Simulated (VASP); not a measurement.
# CH₃Br: constrained molecular dynamics against held coordinates

CH₃Br, molecule in box, 5 atoms in the cell. PBE, constrained or biased molecular dynamics; PAW potentials C, Br, H (PBE set).

| Held coordinates | MD steps done | Largest error of a constraint | Time (s) |
|---|---|---|---|
| R 1 2 | 40 | 0.00000490 | 101 |
| R 1 5 | 40 | 0.00000500 | 99 |
| A 2 1 5 | 40 | 0.00000500 | 97 |
| M 1 2 5 | 40 | 0.00000500 | 108 |
| P 1 2 1 5 | 40 | 0.00000490 | 117 |
| W 1 2 2.32 9 14 | 40 | 0.00000500 | 100 |
| cX 1 | 40 | 0.00000480 | 114 |
| X 2 | 40 | 0.00000470 | 104 |
| difference of two bonds | 40 | 0.00000490 | 111 |
| norm of two bonds | 40 | 0.00000490 | 117 |
| coordination number | 40 | 0.00000490 | 107 |

Limits: the run is only 0.04 ps long, so its averages are rough.

## Input of the first row

INCAR:
```
SYSTEM = H3CBr
PREC = Normal
EDIFF = 1E-5
LREAL = .False.
ALGO = Normal
NELMIN = 4
ISYM = 0
LWAVE = .False.
LCHARG = .False.
IBRION = 0
ISIF = 2
TEBEG = 300
POTIM = 1.0
RANDOM_SEED = 904577 0 0
ENCUT = 400
ISMEAR = 0
SIGMA = 0.02
MDALGO = 2
SMASS = 0
LBLUEOUT = .True.
NSW = 40
```

KPOINTS:
```
k-points
0
Gamma
  1 1 1
```

ICONST:
```
R 1 2 0
R 1 5 7
A 2 1 5 7
M 1 2 5 7
P 1 2 1 5 7
W 1 2 2.32 9 14 7
cX 1 7
X 2 7
```

POSCAR:
```
H3CBr
1.0
    8.0000000000      0.0000000000      0.0000000000
    0.0000000000      8.5000000000      0.0000000000
    0.0000000000      0.0000000000      8.0000000000
C Br H
1 1 3
Direct
    0.4807062500      0.5257588200      0.5019999900
    0.6191312500      0.3742294100      0.3868000000
    0.5585562500      0.6257705900      0.5348624900
    0.4307062400      0.4695588200      0.6132000000
    0.3808687500      0.5607705800      0.4178875000
```

Commands:
```
cat potpaw_PBE.64/C/POTCAR potpaw_PBE.64/Br/POTCAR potpaw_PBE.64/H/POTCAR > POTCAR
mpirun -np 1 vasp_gam > vasp.out
```

ICONST of row 11:
```
R 1 2 0
R 1 5 0
D 1.3 1.3 0
```

VASP 6.6.1 took 101 s on 1 core (Intel Xeon Platinum 8259CL @ 2.50GHz (Skylake/Cascade Lake)), a shared host.
